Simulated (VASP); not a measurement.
Input of a VASP 6.6.1 run:

Contents of INCAR:

```
SYSTEM = CsRe
PREC = Accurate
ENCUT = 600
EDIFF = 1E-7
ISMEAR = -1
SIGMA = 0.05
LREAL = .FALSE.
LASPH = .TRUE.
NELM = 100
ALGO = Fast
ISIF = 3
LWAVE = .FALSE.
LCHARG = .FALSE.
GGA = PS
IBRION = 2
NSW = 40
EDIFFG = -0.01
PSTRESS = 0
```

Contents of KPOINTS:

```
regular mesh
0
G
  7 7 7
  0 0 0
```

POSCAR

```
CsRe
1.0
    0.0000000000      3.4223023900      3.4223023900
    3.4223023900      0.0000000000      3.4223023900
    3.4223023900      3.4223023900      0.0000000000
Cs Re
1 1
Direct
    0.2500000000      0.2500000000      0.2500000000
    0.5000000000      0.5000000000      0.5000000000
```

Potentials or basis: VASP PAW PBE potentials, release 64 (Cs_sv, Re).

The run is started by

```bash
$ cat potpaw_PBE.64/Cs_sv/POTCAR potpaw_PBE.64/Re/POTCAR > POTCAR
$ mpirun -np 1 vasp_std > vasp.out
```

**Question.** Predict the relaxed volume.

**Answer.** 30.22 Å³/atom.

**Question.** Estimate the band gap on the k mesh.

**Answer.** None (metal or under the smearing width).

Final structure:
```cif
data_structure
_symmetry_space_group_name_H-M 'P 1'
_symmetry_Int_Tables_number 1
_cell_length_a 4.4051
_cell_length_b 4.4051
_cell_length_c 4.4051
_cell_angle_alpha 60.000
_cell_angle_beta 60.000
_cell_angle_gamma 60.000
_cell_volume 60.44
loop_
_atom_site_label
_atom_site_type_symbol
_atom_site_fract_x
_atom_site_fract_y
_atom_site_fract_z
_atom_site_occupancy
Cs1 Cs 0.25000 0.25000 0.25000 1
Re1 Re 0.50000 0.50000 0.50000 1
```

Caveat: the volume moved by over 15 % at a fixed basis, so the end points are rough; the PAW data sets were made with another functional, which shifts forces and pressure a little. Spin-orbit coupling is left out, which matters for the levels of Cs, Re.

The PBEsol cell relaxation behind this (2 atoms in its input) needed 5.8 min on one MPI rank of Intel Xeon Platinum 8488C (Sapphire Rapids). The host was shared with other jobs.
